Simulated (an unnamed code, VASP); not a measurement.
# Cross-check of Pt between VASP and the unnamed code

Wanted: the spread between two codes on one cell, functional and k mesh. The cell is taken from a series of runs on this material, whose earlier steps may have relaxed, scaled, displaced or heated it; both programs get it as it stands.

Main program and level: unnamed code; plane waves, with VASP 6.6.1 beside it; PBEsol.

## Step 1: Set-up

The cell holds 6 atoms: 6 Pt. Its edges and angles: a = 3.762 Å, b = 3.762 Å, c = 31.640 Å, α = 90.0°, β = 90.0°, γ = 90.0°. It derives from Pt. Vacuum lies along c.

Coordinates:

```cif
data_structure
_symmetry_space_group_name_H-M 'P 1'
_symmetry_Int_Tables_number 1
_cell_length_a 3.7619
_cell_length_b 3.7619
_cell_length_c 31.6400
_cell_angle_alpha 90.000
_cell_angle_beta 90.000
_cell_angle_gamma 90.000
_cell_volume 447.77
loop_
_atom_site_label
_atom_site_type_symbol
_atom_site_fract_x
_atom_site_fract_y
_atom_site_fract_z
_atom_site_occupancy
Pt1 Pt 0.00000 0.00000 0.79639 1
Pt2 Pt 0.50000 0.50000 0.79643 1
Pt3 Pt 0.00000 0.50000 0.73262 1
Pt4 Pt 0.50000 0.00000 0.73262 1
Pt5 Pt 0.00000 0.00000 0.66884 1
Pt6 Pt 0.50000 0.50000 0.66880 1
```

## Step 2: unnamed code: zone-centre phonons, PBEsol

The unnamed code runs on its PAW soft_1 files.

Second derivatives magnify differences that forces hide, and they need a tight electronic threshold.

Contents of input.yaml:

```yaml
crystal:
  lattice:
    - [0.0, -3.7619273613, 0.0]
    - [-3.7619273613, 0.0, 0.0]
    - [0.0, 0.0, -31.63998352]
  atoms:
    - { symbol: Pt, position: [0.0, 0.0, 0.796394926] }
    - { symbol: Pt, position: [0.5, 0.5, 0.7964344617] }
    - { symbol: Pt, position: [0.0, 0.5, 0.7326168013] }
    - { symbol: Pt, position: [0.5, 0.0, 0.7326168013] }
    - { symbol: Pt, position: [0.0, 0.0, 0.6688386766] }
    - { symbol: Pt, position: [0.5, 0.5, 0.6687991409] }
  periodic: [true, true, false]
kpoints:
  mp_grid: { grid: [10, 10, 1] }
hamiltonian:
  xc: pbesol
  pseudopotentials: { kind: paw, paw: { folder: soft_1 }, xc_functional: pbe }
scf:
  occupations: { method: methfessel_paxton, width: 0.2 }
output:
  eigenvalues: true
phonons:
  method: dfpt
```

The run is started by

```bash
$ dft run input.yaml --threads 4 --pin off --max-ram 16384MiB --backend cpu --events-out ev --progress --plain --runs-dir out
```

Numbers of over 12 decimals in the logs are rounded to 6 here.

The program printed:

```text
Warning: crystal.symmetry: narrowed to the stabiliser of the run's FFT grids — unitary ops 16 → 8. A phonons.method: dfpt run fills in the rows of the dynamical matrix that it does not solve by its symmetry operations, which is exact only for operations that map its FFT grids onto themselves: filled in by any other, the frequencies could depend on the order in which like atoms are typed, or, by more than the grids' own error, on where the crystal sits among the grids' points. Excluded: 8 operations. The run can therefore solve more perturbations, solve them on more k-points, or both, and cost more. [rest of the remark cut]
Engine: dft, aarch64-unknown-linux-gnu
Pseudopotentials: kind: paw
Pseudopotential: Pt, paw, valence charge 18, recommended cutoff 420 eV (normal), soft_1/Pt.paw
Functional definition: PBEsol
  exchange = pbesol_x
  correlation = pbesol_c
Crystal: 6 atoms, lattice volume = 447.772 Å³
Basis set: ecut = 420 eV, 8729 PW (Γ), exchange–correlation on 54×54×432 points (8 copies of the dense FFT grid, shifted against one another)
Bands: 65, of which v1, the nominal top of the filled ones, is band 54 counted from 1 (53 counted from 0)
Symmetry: 16 space group operations
k-points: 36 of 100 (irreducible under 4 space group operations)
Non-local potential: Pt, projectors of the file, l = 0: 3, l = 1: 2, l = 2: 2, l = 3: 1
PAW form: soft (Blöchl's): semilocal exchange-correlation on the pseudo side does not see the compensation charge
PAW frozen core: Pt, regenerated for the run's functional, and the local potential with it (the file was generated under x = pbe(κ = 0.804, μ = 0.219515), c = pbe(β = 0.066725))
PAW one-centre angular grid: Pt, 590 points (default); XC on 64 Gauss nodes
Initial density: superposition of atomic densities (neutral atoms: chi_scale 0, normalization atom)
Initial wavefunctions: pseudopotential atomic-orbital guess
Functional: x = pbesol(κ = 0.804, μ = 0.123457), c = pbesol(β = 0.046)
SCF iter   1: F=—  HF=-74310.766217 eV  |F-HF|=—  |Δ(HF+E_count)|=         —  Δρ=4.40e-2  dr2=9.45e0  ethr=3.10e-3  ⟨swp⟩=17.1  Hψ=17769  notcnv=0  defer=6
preconditioner: auto → LDOS  [metal: Δε(μ)=0.009 eV  Ē_g=7.158 eV  σ=0.200 eV  W_gap=0.04  n_scr=72 (ndim 8)  ℏωp=13.6 eV  f_vac=0.748  D(μ)=8.78/eV (n_scr^D=54)  β→1.0]
SCF iter   2: F=—  HF=-74310.903169 eV  |F-HF|=—  |Δ(HF+E_count)|=   1.37e-1  S|Δr|=    0.00e0  Δρ=4.10e-2  dr2=7.66e0  ethr=3.10e-3  ⟨swp⟩=4.1  Hψ=6926  notcnv=0  defer=101
SCF iter   3: F=—  HF=-74308.330709 eV  |F-HF|=—  |Δ(HF+E_count)|=    2.57e0  S|Δr|=    0.00e0  Δρ=4.99e-3  dr2=1.78e-1  ethr=3.10e-3  ⟨swp⟩=3.1  Hψ=5985  notcnv=0  defer=127
SCF iter   4: F=—  HF=-74308.335944 eV  |F-HF|=—  |Δ(HF+E_count)|=   5.23e-3  S|Δr|=    0.00e0  Δρ=2.21e-3  dr2=1.12e-1  ethr=1.65e-4  ⟨swp⟩=3.1  Hψ=5666  notcnv=0  defer=123
SCF iter   5: F=—  HF=-74308.327910 eV  |F-HF|=—  |Δ(HF+E_count)|=   8.03e-3  S|Δr|=    0.00e0  Δρ=1.51e-3  dr2=1.98e-2  ethr=1.04e-4  ⟨swp⟩=2.8  Hψ=3506  notcnv=0  defer=123
SCF iter   6: F=—  HF=-74308.327688 eV  |F-HF|=—  |Δ(HF+E_count)|=   2.22e-4  S|Δr|=    0.00e0  Δρ=4.91e-4  dr2=9.43e-4  ethr=1.83e-5  ⟨swp⟩=2.9  Hψ=3832  notcnv=0  defer=123
SCF iter   7: F=—  HF=-74308.327737 eV  |F-HF|=—  |Δ(HF+E_count)|=   4.85e-5  S|Δr|=    0.00e0  Δρ=2.09e-4  dr2=8.03e-5  ethr=8.73e-7  ⟨swp⟩=3.4  Hψ=5293  notcnv=0  defer=123
SCF iter   8: F=—  HF=-74308.327769 eV  |F-HF|=—  |Δ(HF+E_count)|=   3.29e-5  S|Δr|=    0.00e0  Δρ=1.17e-4  dr2=5.08e-5  ethr=7.43e-8  ⟨swp⟩=3.6  Hψ=5506  notcnv=0  defer=123
SCF iter   9: F=—  HF=-74308.327760 eV  |F-HF|=—  |Δ(HF+E_count)|=   9.34e-6  S|Δr|=    0.00e0  Δρ=4.76e-5  dr2=6.06e-6  ethr=4.71e-8  ⟨swp⟩=2.5  Hψ=4036  notcnv=0  defer=123
SCF iter  10: F=—  HF=-74308.327294 eV  |F-HF|=—  |Δ(HF+E_count)|=   4.66e-4  S|Δr|=    0.00e0  Δρ=4.82e-6  dr2=2.39e-7  ethr=5.61e-9  ⟨swp⟩=2.9  Hψ=5020  notcnv=0  defer=118
SCF iter  11: F=—  HF=-74308.327294 eV  |F-HF|=—  |Δ(HF+E_count)|=   1.20e-8  S|Δr|=    0.00e0  Δρ=8.59e-7  dr2=2.68e-9  ethr=2.21e-10  ⟨swp⟩=4.0  Hψ=5692  notcnv=0  defer=118
SCF iter  12: F=—  HF=-74308.327294 eV  |F-HF|=—  |Δ(HF+E_count)|=   7.33e-9  S|Δr|=    0.00e0  Δρ=3.26e-7  dr2=5.66e-10  ethr=2.48e-12  ⟨swp⟩=4.4  Hψ=6297  notcnv=0  defer=118
SCF iter  13: F=—  HF=-74308.327294 eV  |F-HF|=—  |Δ(HF+E_count)|=   1.51e-9  S|Δr|=    0.00e0  Δρ=1.07e-7  dr2=4.79e-11  ethr=1.00e-12  ⟨swp⟩=3.3  Hψ=4528  notcnv=0  defer=118
SCF iter  14: F=—  HF=-74308.327294 eV  |F-HF|=—  |Δ(HF+E_count)|=  8.73e-10  S|Δr|=    0.00e0  Δρ=3.60e-8  dr2=1.22e-11  ethr=1.00e-12  ⟨swp⟩=29.4  Hψ=21225  notcnv=0
SCF iter  15: F=-74308.327294 eV  HF=-74308.327294 eV  |F-HF|=1.46e-10  |Δ(HF+E_count)|=  1.46e-10  S|Δr|=    0.00e0  Δρ=1.52e-8  dr2=1.51e-12  ethr=1.00e-12  ⟨swp⟩=9.9  Hψ=13478  notcnv=0
the search or the solves at the SCF's close seem to have found levels that the self-consistency loop had missed (the run counts 1). By its estimate they hold under 1e-12 electrons; where the run keeps them, the occupations were computed again with them
SCF 1 converged in 15 iterations: F = -74308.327294 eV  dr2 = 1.51e-12
  greatest PAW one-centre occupation: 1.000 electrons in one spin orbital (limit 2), on the Pt atom at site 3 (counted from 0), in its partial waves of l = 0
DFPT response loops at Γ: preconditioner auto → none (partly filled bands, converged f_vac=0.748); β = 0.50; Broyden in place of MSR1
SCF converged after 15 iterations
Stability not checked: this state was not tested for a lower state beside it, because cold or Methfessel-Paxton smearing, or corrected tetrahedra, fill the levels in a way that the test cannot read (fill_not_monotonic; see scf.lower_state_search)
Free energy (F): -74308.327294 eV
Harris-Foulkes:  -74308.327294 eV  (|F-HF|=1.46e-10)
Internal energy: -74308.324272 eV  (E = F + TS)
E sigma→0 (E₀):  -74308.326539 eV
Entropy (-TS):   -0.003022 eV (-0.504 meV/atom)
Fermi energy:    -5.905077 eV
--- Per-component energies (eV) ---
  E_band       = -3902.565082
  E_kinetic    = 3582.264505
  E_local      = -452741.905649  (includes V_loc(G=0)·N_el)
  E_nonlocal   = 1245.167705
  E_hartree    = 223777.957275
  E_xc         = -1382.542198
  E_vxc        = -1620.533154  (∫ρ·V_xc dr)
  E_paw        = -56076.976308  (= ΣΔE_a)
  E_vpaw       = -1923.479613  (= ΣTr[D̂ρ^β])
  E_aug_tail   = 0.006654  (compensation charges beyond the density's cutoff)
  E_ewald      = 207285.981557
  E_core_change = 1.722187  (= ΣΔE_core)
  E_smearing   = -0.003022  (= −TS)
  E_closure    = -0.000000  (closes the sum)
  Σ components = -74308.327294   (vs F -74308.327294, Δ=0.00e0)
--- Band table (eV; the first three rows and the last of 36) ---
  k-point 0: bands = [... 50 lower, -5.8373, -5.6145, -5.6145, -5.5309, -4.8015, -4.4825, -4.3103, -4.3093, ... 7 higher]
  k-point 1: bands = [... 50 lower, -5.9739, -5.8358, -5.6388, -5.6184, -5.2447, -4.7564, -4.6274, -3.7844, ... 7 higher]
  k-point 2: bands = [... 50 lower, -6.2620, -6.0869, -6.0146, -5.7076, -5.5152, -5.3250, -5.0507, -4.1125, ... 7 higher]
  k-point 35: bands = [... 50 lower, -6.1916, -6.1880, -5.8738, -5.8738, -5.2503, -5.2503, -3.7954, -3.7909, ... 7 higher]
  ° read free of the cell's end (the report's vacuum.weakly_bound_levels)
--- Phonons (Γ-DFPT): 11 representative perturbations + reference, on 36 of 100 k-points (Σ response iterations 67) ---
  ASR residual: 3.879e-4 → 0.000e0 eV/Å²; symmetrization residual: 6.391e-5 eV/Å²
  The last average, over the group as it would stand without the narrowing to the FFT grids, took up to 6.198e-5 eV/Å² of the zone centre's force constants
  ASR residual per site (eV/Å²): 5.63e-5 5.22e-5 3.88e-4 3.88e-4 4.00e-5 4.13e-5
  Γ frequencies (cm⁻¹): 0.00 0.00 0.00 16.87 50.67 50.67 87.94 107.04 110.22 110.22 123.42 149.03 149.03 154.85 154.85 174.24 201.98 201.98
  non-analytic LO–TO correction: not included (Born effective charges unavailable; polar crystals: no LO–TO splitting at Γ)
```

It took 8.9 min on 4 threads of Arm Neoverse V2, shared host; peak memory 3 GiB.

[end of part 1 of 3]

[Lines on the potential files, build, host, timing and source positions are cut from VASP's logs without a mark.]

[Logs are printed without paths, hosts, clocks, repeated set-up lines and the standing remarks that a program may print on its own settings, such as how far it seeks lower states.]

[Hosts, paths, dates, database ids (printed as entryN), source tags and the programs' standing remarks are cut or masked in the printed files.]

[VASP runs that did not converge can be left out without a line of their own.]
